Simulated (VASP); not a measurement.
Level of theory: PBE0 hybrid, VASP's PBE PAW potentials (set 64) (plane waves; VASP).

Input for VASP

**POSCAR**
```
CdSe
1
    0.0000000000     3.0128560000     3.0128560000
    3.0128560000     0.0000000000     3.0128560000
    3.0128560000     3.0128560000     0.0000000000
Cd Se
1 1
Direct
  0.0000000000   0.0000000000   0.0000000000
  0.7500000000   0.7500000000   0.7500000000
```

### INCAR
```
SYSTEM = CdSe
PREC = Accurate; ENCUT = 180; LREAL = .FALSE.
LASPH = .TRUE.; ISYM = 3
EDIFF = 1E-6; NELM = 100; ALGO = Normal
LMAXMIX = 4
ISMEAR = 0; SIGMA = 0.01
GGA = PE; LHFCALC = .TRUE.; AEXX = 0.25
HFRCUT = -1; PRECFOCK = Fast
ISIF = 2
LWAVE = .FALSE.; LCHARG = .FALSE.
```

KPOINTS:
```
Automatic
0
Gamma
5 5 5
```

POTCAR, in this order: Cd Se (PBE.64 set). Program: vasp_std.

This cut-off is far too low for Cd's d electrons. The cell is close to CdSe's equilibrium volume, so the computed pressure is almost wholly Pulay error, which would pull relaxed volumes low, and not a real pressure of the crystal. The energy isn't converged either.

**Question.** Predict the energy per atom (σ→0), pressure, band gap (on the k-mesh).

**Answer.** 
| Property | Result |
|---|---|
| energy per atom (σ→0) | -261.6 kJ/mol of atoms |
| band gap (on the k-mesh) | 2.22 eV |
| pressure | -92.29 GPa |

**OSZICAR**
```
...
DAV:  13    -0.542281900049E+01   -0.46659E-04   -0.25400E-05   275   0.383E-02    0.910E-02
DAV:  14    -0.542284312340E+01   -0.24123E-04   -0.12343E-05   275   0.244E-02    0.536E-02
DAV:  15    -0.542285573860E+01   -0.12615E-04   -0.50048E-06   275   0.151E-02    0.322E-02
DAV:  16    -0.542286208992E+01   -0.63513E-05   -0.20012E-06   259   0.970E-03    0.196E-02
DAV:  17    -0.542286523072E+01   -0.31408E-05   -0.87260E-07   203   0.656E-03    0.121E-02
DAV:  18    -0.542286679444E+01   -0.15637E-05   -0.44980E-07   195   0.482E-03    0.764E-03
DAV:  19    -0.542286756850E+01   -0.77406E-06   -0.20603E-07   190   0.322E-03
   1 F= -.54228676E+01 E0= -.54228676E+01  d E =-.268280E-13
```

The structure comes from a computed database's CdSe entry; how it stands against other phases isn't given here. The cell was not relaxed at this level. The run is one of a series of settings (ENCUT = 180 against the base run), some of them coarse on purpose.
